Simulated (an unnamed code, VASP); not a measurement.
## CmSe2: VASP beside the unnamed code

One calculation is typed for both programs; each brings its own data sets and cutoff. How far apart do they land?

Method: plane waves, with VASP 6.6.1 beside it; relaxation of cell and atoms at r2SCAN, single point at r2SCAN and band structure at r2SCAN, in the unnamed code.

In doubt: an open 5f shell, unless half filled, can sit in one of many states, so energies may not be the lowest and differences between runs may mislead.

**1. Starting point**

It takes space group P4/nmm (No. 129, tetragonal). The conventional cell has a = 4.096 Å, b = 4.096 Å, c = 8.369 Å, α = 90.00°, β = 90.00°, γ = 90.00°. Nearest to Cm lie 9 Se at 3.01 to 3.05 Å. Nearest to Se lie 5 Cm at 3.01 Å. Nearest to Se lie 4 Se at 2.90 Å and 4 Cm at 3.05 Å. Farther neighbours and most contacts between anions are not listed.

Coordinates:

```cif
data_structure
_symmetry_space_group_name_H-M 'P 1'
_symmetry_Int_Tables_number 1
_cell_length_a 4.0960
_cell_length_b 4.0960
_cell_length_c 8.3690
_cell_angle_alpha 90.000
_cell_angle_beta 90.000
_cell_angle_gamma 90.000
_cell_volume 140.41
loop_
_atom_site_label
_atom_site_type_symbol
_atom_site_fract_x
_atom_site_fract_y
_atom_site_fract_z
_atom_site_occupancy
Cm1 Cm 0.00000 0.50000 0.73000 1
Cm2 Cm 0.50000 0.00000 0.27000 1
Se3 Se 0.00000 0.50000 0.37000 1
Se4 Se 0.50000 0.00000 0.63000 1
Se5 Se 0.50000 0.50000 0.00000 1
Se6 Se 0.00000 0.00000 0.00000 1
```

**2. The unnamed code: relaxation of cell and atoms, r2SCAN**

The unnamed code runs on its default PAW (the set named soft_2) files.

The relaxed volume is the usual yardstick between codes: its relative difference is about their pressure difference at one cell divided by the bulk modulus.

File input.yaml:

```yaml
crystal:
  lattice:
    - [4.096, 0.0, 0.0]
    - [0.0, 4.096, 0.0]
    - [0.0, 0.0, 8.369]
  atoms:
    - { symbol: Cm, position: [0.0, 0.5, 0.73], spin: 7.0 }
    - { symbol: Cm, position: [0.5, 0.0, 0.27], spin: 7.0 }
    - { symbol: Se, position: [0.0, 0.5, 0.37] }
    - { symbol: Se, position: [0.5, 0.0, 0.63] }
    - { symbol: Se, position: [0.5, 0.5, 0.0] }
    - { symbol: Se, position: [0.0, 0.0, 0.0] }
hamiltonian:
  xc: r2scan
  pseudopotentials: { kind: paw }
magnetization:
  spin_polarized: true
kpoints:
  mp_grid: { grid: [7, 7, 4] }
scf:
  occupations: { method: gaussian, width: 0.05 }
relax:
  f_tol: 0.01
  max_steps: 60
  cell: { stress_tol: 0.05 }
output:
  forces: true
  stress: true
  write_density: true
  write_potential: true
  elf: true
  volumetric_format: npy
```

On the command line:

```
$ dft run input.yaml --threads 4 --pin off --max-ram 9216MiB --backend cpu --events-out ev --progress --plain --runs-dir out
```

Numbers of over 12 decimals in the logs are rounded to 6 here.

Output:

```text
Engine: dft, aarch64-unknown-linux-gnu
Pseudopotentials: kind: paw
Pseudopotential: Cm, paw, valence charge 18, recommended cutoff 500 eV (meta_gga), Cm.paw
Pseudopotential: Se, paw, valence charge 16, recommended cutoff 500 eV (meta_gga), Se.paw
Functional definition: r2SCAN
  parameter k0 = 0.174
  parameter k1 = 0.065
  parameter a1 = 4.9479
  exchange = r2scan_x(k0 = k0, k1 = k1, a1 = a1)
  correlation = r2scan_c
Crystal: 6 atoms, lattice volume = 140.409 Å³
Basis set: ecut = 500 eV, 3567 PW (Γ), exchange–correlation on 120×120×256 points (64 copies of the dense FFT grid, shifted against one another)
Bands: 69, of which v1, the nominal top of the filled ones, is band 50 counted from 1 (49 counted from 0)
Symmetry: 16 space group operations
Space group: P4/nmm (ITA 129), of the structure as read, at distance tolerance 5.2e-5 Å
Magnetic group: BNS 129.411 (UNI 1071), of the structure as read, at distance tolerance 5.2e-5 Å
k-points: 30 of 196
Non-local potential: Cm, projectors of the file, l = 0: 3, l = 1: 2, l = 2: 2, l = 3: 3
Non-local potential: Se, projectors of the file, l = 0: 2, l = 1: 2, l = 2: 3, l = 3: 1
PAW form: soft (Blöchl's): semilocal exchange-correlation on the pseudo side does not see the compensation charge
PAW frozen core: Cm, regenerated for the run's functional (the file was generated under x = pbe(κ = 0.804, μ = 0.219515), c = pbe(β = 0.066725))
PAW frozen core: Se, regenerated for the run's functional (the file was generated under x = pbe(κ = 0.804, μ = 0.219515), c = pbe(β = 0.066725))
PAW one-centre angular grid: Cm, 2702 points (default); XC on 160 Gauss nodes
PAW one-centre angular grid: Se, 590 points (default); XC on 160 Gauss nodes
Initial density: superposition of atomic densities (chi_scale 0.1, normalization cell, long waves kept (reshape's long-wave potential 0.34 eV rms))
Starting moments: Σ|m| = 14 μB on 2 of 6 sites
Initial wavefunctions: pseudopotential atomic-orbital guess
Functional: x = r2scan, c = r2scan; τ floored in thin density (d = 2e-4 eV/Å³)
SCF iter   1: F=—  HF=-54327.529615 eV  |F-HF|=—  |Δ(HF+E_count)|=         —  Δρ=5.03e-2 (↑5.03e-2 ↓4.19e-2)  dr2=3.80e1  dr2_τ=8.31e-2  dr2_m=6.29e-2  M=13.662 μB ∫|m|=14.170 μB  β_m=1.00  ethr=3.10e-3  ⟨swp⟩=5.8  Hψ=14141  notcnv=0  defer=30
Mixer restart at iter 1: flushing history
preconditioner: auto → Kerker (q_TF=auto, 2.578 Å⁻¹)  [metal: Δε(μ)=0.001 eV  Ē_g=7.856 eV  σ=0.050 eV  W_gap=0.01  n_scr=38 (ndim 8)  ℏωp=20.8 eV  f_vac=0.000  D(μ)=4.64/eV (n_scr^D=38)]
spin=Collinear: Kerker preconditioning applied to the charge; magnetization (m = ρ↑ − ρ↓) channel mixes plain (no charge-response kernel on spin).
SCF iter   2: F=—  HF=-54324.726022 eV  |F-HF|=—  |Δ(HF+E_count)|=    2.80e0  Δρ=3.16e-2 (↑2.94e-2 ↓3.16e-2)  dr2=1.90e1  dr2_τ=1.32e-2  dr2_m=4.89e-3  M=13.592 μB ∫|m|=14.056 μB  β_m=1.00  ethr=3.10e-3  ⟨swp⟩=2.0  Hψ=7727  notcnv=0  defer=498  κ⁻¹=1.0e0(r=1)
SCF iter   3: F=—  HF=-54321.684739 eV  |F-HF|=—  |Δ(HF+E_count)|=    3.04e0  Δρ=1.18e-2 (↑1.18e-2 ↓1.02e-2)  dr2=2.30e0  dr2_τ=6.75e-3  dr2_m=6.24e-3  M=13.662 μB ∫|m|=13.868 μB  β_m=1.00  ethr=3.10e-3  ⟨swp⟩=3.1  Hψ=8970  notcnv=0  defer=472  κ⁻¹=1.6e-2(r=2)
SCF iter   4: F=—  HF=-54321.163647 eV  |F-HF|=—  |Δ(HF+E_count)|=   5.21e-1  Δρ=1.13e-2 (↑8.60e-3 ↓1.13e-2)  dr2=1.05e0  dr2_τ=2.73e-3  dr2_m=6.06e-3  M=13.729 μB ∫|m|=13.918 μB  β_m=1.00  ethr=2.30e-3  ⟨swp⟩=2.1  Hψ=5409  notcnv=0  defer=469  κ⁻¹=4.0e-3(r=3)
SCF iter   5: F=—  HF=-54321.628312 eV  |F-HF|=—  |Δ(HF+E_count)|=   4.65e-1  Δρ=5.09e-3 (↑4.74e-3 ↓5.09e-3)  dr2=2.63e-1  dr2_τ=1.15e-3  dr2_m=5.65e-3  M=13.927 μB ∫|m|=14.116 μB  β_m=1.00  ethr=1.05e-3  ⟨swp⟩=2.5  Hψ=8671  notcnv=0  defer=482  κ⁻¹=1.1e-3(r=4)
SCF iter   6: F=—  HF=-54321.688481 eV  |F-HF|=—  |Δ(HF+E_count)|=   6.02e-2  Δρ=3.60e-3 (↑3.60e-3 ↓3.60e-3)  dr2=1.25e-1  dr2_τ=6.77e-4  dr2_m=2.72e-3  M=13.964 μB ∫|m|=14.224 μB  β_m=1.00  ethr=2.63e-4  ⟨swp⟩=2.0  Hψ=6095  notcnv=0  defer=485  κ⁻¹=5.0e-4(r=5)
SCF iter   7: F=—  HF=-54321.582147 eV  |F-HF|=—  |Δ(HF+E_count)|=   1.06e-1  Δρ=2.86e-3 (↑2.72e-3 ↓2.86e-3)  dr2=4.70e-2  dr2_τ=3.03e-4  dr2_m=4.63e-4  M=13.967 μB ∫|m|=14.313 μB  β_m=1.00  ethr=1.25e-4  ⟨swp⟩=2.1  Hψ=7778  notcnv=0  defer=480  κ⁻¹=3.0e-4(r=6)
SCF iter   8: F=—  HF=-54321.557314 eV  |F-HF|=—  |Δ(HF+E_count)|=   2.48e-2  Δρ=2.14e-3 (↑2.14e-3 ↓1.78e-3)  dr2=1.46e-2  dr2_τ=2.19e-4  dr2_m=1.08e-3  M=13.969 μB ∫|m|=14.335 μB  β_m=1.00  ethr=4.70e-5  ⟨swp⟩=2.5  Hψ=8008  notcnv=0  defer=474  κ⁻¹=7.1e-5(r=7)
SCF iter   9: F=—  HF=-54321.612536 eV  |F-HF|=—  |Δ(HF+E_count)|=   5.52e-2  Δρ=1.16e-3 (↑8.55e-4 ↓1.16e-3)  dr2=8.96e-3  dr2_τ=4.98e-5  dr2_m=9.01e-5  M=13.966 μB ∫|m|=14.256 μB  β_m=1.00  ethr=1.46e-5  ⟨swp⟩=2.0  Hψ=8081  notcnv=0  defer=474  κ⁻¹=2.3e-5(r=8)
SCF iter  10: F=—  HF=-54321.613523 eV  |F-HF|=—  |Δ(HF+E_count)|=   9.87e-4  Δρ=7.93e-4 (↑7.93e-4 ↓6.15e-4)  dr2=3.01e-3  dr2_τ=2.70e-5  dr2_m=4.09e-5  M=13.961 μB ∫|m|=14.237 μB  β_m=1.00  ethr=8.96e-6  ⟨swp⟩=1.4  Hψ=4500  notcnv=0  defer=474  κ⁻¹=1.0e-5(r=8)
[...]
SCF iter  20: F=-54321.611462 eV  HF=-54321.611462 eV  |F-HF|=1.21e-9  |Δ(HF+E_count)|=   7.18e-8  Δρ=8.30e-7 (↑7.70e-7 ↓8.30e-7)  dr2=2.70e-9  dr2_τ=2.03e-11  dr2_m=4.61e-11  M=13.959 μB ∫|m|=14.226 μB  ethr=3.61e-11  ⟨swp⟩=6.9  Hψ=20113  notcnv=0
SCF 1 converged in 20 iterations: F = -54321.611462 eV  dr2 = 2.70e-9
  greatest PAW one-centre occupation: 1.000 electrons in one spin orbital (limit 2), on the Se atom at site 5 (counted from 0), in its partial waves of l = 2
relax step   1: F+E_penalty+E_count = -54321.61146192 eV  Δ(F+E_penalty+E_count) = +0.000e0 eV  max|allowed force component| = 3.769e-1 eV/Å  Δτ_max = 0.0000 Å  P = +1.986 GPa  Ω = 140.409 Å³  (20 SCF iters, dr2 threshold 1.00e-7 eV, accepted)
[...]
relax step   2: F+E_penalty+E_count = -54321.57427249 eV  Δ(F+E_penalty+E_count) = +3.719e-2 eV  max|allowed force component| = 6.067e-1 eV/Å  Δτ_max = 0.1024 Å  P = -1.818 GPa  Ω = 147.624 Å³  energy of the carried Pulay correction = -1.473e-3 eV  (10 SCF iters, dr2 threshold 6.00e-7 eV, rejected (line search))
[...]
relax step   3: F+E_penalty+E_count = -54321.64719347 eV  Δ(F+E_penalty+E_count) = -3.573e-2 eV  max|allowed force component| = 4.368e-2 eV/Å  Δτ_max = 0.0389 Å  P = -0.119 GPa  Ω = 144.065 Å³  energy of the carried Pulay correction = -7.558e-4 eV  (16 SCF iters, accepted)
[...]
relax step   4: F+E_penalty+E_count = -54321.64751946 eV  Δ(F+E_penalty+E_count) = -3.260e-4 eV  max|allowed force component| = 5.176e-3 eV/Å  Δτ_max = 0.0039 Å  P = -0.006 GPa  Ω = 143.850 Å³  energy of the carried Pulay correction = -7.118e-4 eV  (7 SCF iters, dr2 threshold 1.19e-7 eV, accepted)
[...]
relax step   5: F+E_penalty+E_count = -54321.64829596 eV  Δ(F+E_penalty+E_count) = -7.765e-4 eV  max|allowed force component| = 5.179e-3 eV/Å  Δτ_max = 0.0000 Å  P = -0.002 GPa  Ω = 143.850 Å³  stress off target by 2.21e-2 GPa  SCF on the basis re-selected at this cell (its energy is not comparable with the rows above)  (9 SCF iters)
basis re-selected at this cell: Δ(F+E_penalty+E_count) = -7.765e-4 eV, ΔP = +0.004 GPa vs the last step (what re-selecting the basis moved, of the pressure what is left beyond the Pulay correction that the steps carried, after the strain that the cell walked since its last selection, with what the two solves' SCF thresholds leave and, on support functions, any second-order correction that the steps lacked; it is no measure of the basis error at this ecutwfc). The dense FFT grid was sized anew with the basis: this SCF ran on 32×32×64 points, the steps before it on 30×30×64, so part of this shift can come from that change (see relax.cell in the input reference). [rest of the remark cut]
SCF converged after 9 iterations
Stability not checked: this state was not tested for a lower state beside it, because the mixer in use, unlike msr1, does not test its closes by its own steps (another_mixer; see scf.mixing.algorithm and scf.lower_state_search)
Magnetization: 13.9700 μB (56.9850 up, 43.0150 down)
Absolute magnetization: 14.2284 μB (∫|ρ↑−ρ↓|, with the PAW one-centre terms)
Spin contamination: 0.0697 ħ² per cell (⟨S²⟩ above its minimum at these occupations)
Per-site moments (μB) at R_I (Å): [(6.807024, 1.246691), (6.807024, 1.246691), (-0.030575, 1.246691), (-0.030575, 1.246691), (-0.016801, 1.202345), (-0.016801, 1.202345)]
Free energy (F): -54321.648296 eV
Harris-Foulkes:  -54321.648296 eV  (|F-HF|=3.64e-11)
Internal energy: -54321.646579 eV  (E = F + TS)
E sigma→0 (E₀):  -54321.647437 eV
Entropy (-TS):   -0.001717 eV (-0.286 meV/atom)
Fermi energy:    12.862142 eV
--- Per-component energies (eV) ---
  E_band       = -1365.037721
  E_kinetic    = 1185.752593
  E_local      = -12260.933880  (includes V_loc(G=0)·N_el)
  E_nonlocal   = -811.483972
  E_hartree    = 5731.207897
  E_xc         = -725.524116
  E_vxc        = -841.043015  (∫ρ·V_xc dr)
  E_paw        = -35547.593440  (= ΣΔE_a)
  E_vpaw       = -144.534834  (= ΣTr[D̂ρ^β])
  E_aug_tail   = -0.000821  (compensation charges beyond the density's cutoff)
  E_vtau       = 44.790360  (kinetic-family band-sum trace: ∫τ·v_τ [+ j·A + Jᵃ·Aᵃ] dr)
  E_ewald      = -11887.629095
  E_core_change = -5.441745  (= ΣΔE_core)
  E_smearing   = -0.001717  (= −TS)
  E_closure    = 0.000000  (closes the sum)
  Σ components = -54321.648296   (vs F -54321.648296, Δ=0.00e0)
--- Forces (eV/Å), atoms counted from 1 ---
  atom   1  Cm     0.00000000     0.00000000     0.00517938
  atom   2  Cm     0.00000000     0.00000000    -0.00517938
  atom   3  Se     0.00000000     0.00000000    -0.00258026
  atom   4  Se     0.00000000     0.00000000     0.00258026
  atom   5  Se     0.00000000     0.00000000     0.00000000
  atom   6  Se     0.00000000     0.00000000     0.00000000
  max |Σ_I F_I| component: 0.00e0 eV/Å
--- Stress (GPa, compression-positive) ---
       -0.013425       0.000000       0.000000
        0.000000      -0.013425       0.000000
        0.000000       0.000000       0.022104
  P = ⅓ Tr σ = -0.0016 GPa (-0.016 kbar)
--- Band table (eV; the first three rows and the last of 60) ---
  k-point 0 ↑: bands = [... 46 lower, 9.0394, 9.1590, 9.1784, 9.1784, 10.3372, 10.4541, 10.4541, 11.7827, ... 15 higher]
  k-point 1 ↑: bands = [... 46 lower, 9.0304, 9.2133, 9.2133, 9.2819, 10.2744, 10.4258, 10.4258, 11.2418, ... 15 higher]
  k-point 2 ↑: bands = [... 46 lower, 9.0482, 9.2425, 9.2425, 9.5204, 10.2149, 10.3976, 10.3976, 10.5536, ... 15 higher]
  k-point 29 ↓: bands = [... 46 lower, 14.1967, 14.2298, 14.2401, 14.2564, 14.2888, 14.3117, 14.4456, 14.4659, ... 15 higher]
--- Relaxed structure (4 steps of the walk, 3 accepted, 1 SCFs on fresh bases) ---
  F+E_penalty+E_count = -54321.64829596 eV   max|allowed force component| = 5.179e-3 eV/Å   (the final SCF, on the basis selected at the relaxed cell)
  cell:  # Å, volume = 143.8499 Å³
    - [4.122116, 0, 0.0]
    - [0, 4.122116, 0.0]
    - [0.0, 0.0, 8.465822]
  atoms:
    - { symbol: Cm, position: [0, 0.5, 0.725823] }
    - { symbol: Cm, position: [0.5, 0, 0.274177] }
    - { symbol: Se, position: [0, 0.5, 0.368546] }
    - { symbol: Se, position: [0.5, 0, 0.631454] }
    - { symbol: Se, position: [0.5, 0.5, 0] }
    - { symbol: Se, position: [0, 0, 0] }
```

Wall time 2.4 min (4 threads of Arm Neoverse V2, shared host); peak memory 1.2 GiB.

(Continued in part 2 of 3.)

[Lines on the potential files, build, host, timing and source positions are cut from VASP's logs without a mark.]

[Logs are printed without paths, hosts, clocks, repeated set-up lines and the standing remarks that a program may print on its own settings, such as how far it seeks lower states.]

[Hosts, paths, dates, database ids (printed as entryN), source tags and the programs' standing remarks are cut or masked in the printed files.]
